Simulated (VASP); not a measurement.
A periodic (001) film of ZnS (zinc blende) under biaxial in-plane strain, normal axis and ions relaxed with PBEsol. Gaps from mBJ in VASP (PAW), over mesh and path in the film cell's folded zone.

```
strain (%)  gap (eV)
----------  --------
-1             3.799
+0             3.788
+1             3.716
```

Take the slope on the side of tension and predict the gap at +3 %.

The slope is -0.072 eV per cent, which gives 3.788 + (-0.072)(+3) = 3.57 eV. The run gave 3.57 eV, -0.00 eV from the line.

Runs of the series that failed, ran out of time, didn't relax or are held back are left out.

The compound is ZnS in the zinc blende structure.
